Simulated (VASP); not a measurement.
Computed with PBE GGA, VASP's PBE PAW potentials (set 64) (plane waves; VASP).

Input for VASP

### INCAR
```
ALGO = Normal
EDIFF = 1E-6
ENCUT = 650
GGA = PE
ISIF = 2
ISMEAR = 1
LASPH = T
LCHARG = F
LREAL = F
LWAVE = F
NELM = 100
PREC = Accurate
SIGMA = 0.1
SYSTEM = AlB2
```

**POSCAR**
```
AlB2
1
    1.5351000000    -2.6588710000     0.0000000000
    1.5351000000     2.6588710000     0.0000000000
    0.0000000000     0.0000000000     3.3252000000
Al B
1 2
Direct
  0.0000000000   0.0000000000   0.0000000000
  0.3333330000   0.6666670000   0.5000000000
  0.6666670000   0.3333330000   0.5000000000
```

KPOINTS:
```
Automatic
0
G
10 10 8
```

POTCAR, in this order: Al B (PBE.64 set). Program: vasp_std.

What VASP printed:

File OSZICAR:
```
       N       E                     dE             d eps       ncg     rms          rms(c)
DAV:   1     0.141030468047E+02    0.14103E+02   -0.43484E+03  1128   0.105E+03
DAV:   2    -0.180284774518E+02   -0.32132E+02   -0.31511E+02  1496   0.140E+02
DAV:   3    -0.186416829826E+02   -0.61321E+00   -0.61021E+00  1544   0.228E+01
DAV:   4    -0.186436733944E+02   -0.19904E-02   -0.19904E-02  1672   0.119E+00
DAV:   5    -0.186436781911E+02   -0.47967E-05   -0.47962E-05  1648   0.301E-02    0.514E+00
DAV:   6    -0.174159103997E+02    0.12278E+01   -0.27309E+00  1312   0.949E+00    0.242E+00
DAV:   7    -0.172341088840E+02    0.18180E+00   -0.96870E-01  1488   0.564E+00    0.824E-01
DAV:   8    -0.172322235606E+02    0.18853E-02   -0.22273E-02  1256   0.148E+00    0.192E-01
DAV:   9    -0.172315195057E+02    0.70405E-03   -0.44766E-03  1320   0.392E-01    0.595E-02
DAV:  10    -0.172315194802E+02    0.25563E-07   -0.80366E-05  1520   0.884E-02    0.259E-02
DAV:  11    -0.172315197467E+02   -0.26653E-06   -0.68721E-06  1496   0.209E-02
   1 F= -.17231520E+02 E0= -.17231240E+02  d E =-.839905E-03
```

**OUTCAR**
```
------------------------ aborting loop because EDIFF is reached ----------------------------------------
  FORCE on cell =-STRESS in cart. coord.  units (eV):
  Direction    XX          YY          ZZ          XY          YZ          ZX
  --------------------------------------------------------------------------------------
  Total       -2.2746223     -2.2746220     -0.5167069      0.0000000      0.0000000      0.0000000
  in kB     -134.2573830   -134.2573634    -30.4981254      0.0000000      0.0000000      0.0000000
  external PRESSURE =     -99.6709573 kB  Pullay stress =       0.0000000 kB
  volume of cell :       27.14
      direct lattice vectors                 reciprocal lattice vectors
     1.535100000 -2.658871000  0.000000000     0.325711680 -0.188049740  0.000000000
     1.535100000  2.658871000  0.000000000     0.325711680  0.188049740  0.000000000
     0.000000000  0.000000000  3.325200000     0.000000000  0.000000000  0.300733790
 POSITION                                       TOTAL-FORCE (eV/Angst)
 -----------------------------------------------------------------------------------
      0.00000      0.00000      0.00000         0.000000      0.000000      0.000000
      1.53510      0.88629      1.66260        -0.000000     -0.000000      0.000000
      1.53510     -0.88629      1.66260        -0.000000      0.000000      0.000000
 -----------------------------------------------------------------------------------
    total drift:                               -0.000000     -0.000000      0.000000
  FREE ENERGIE OF THE ION-ELECTRON SYSTEM (eV)
  ---------------------------------------------------
  free  energy   TOTEN  =       -17.2315197467 eV

  energy  without entropy=      -17.2306798422  energy(sigma->0) =      -17.23123978
```
(Selected blocks of OUTCAR.)

The compound is AlB2 in the AlB2 type structure. The cell was not relaxed at this level. The run is one of a series of settings (ENCUT = 650 against the base run), some of them coarse on purpose. The electron count is odd and the run is not spin-polarised, which forces a metal.
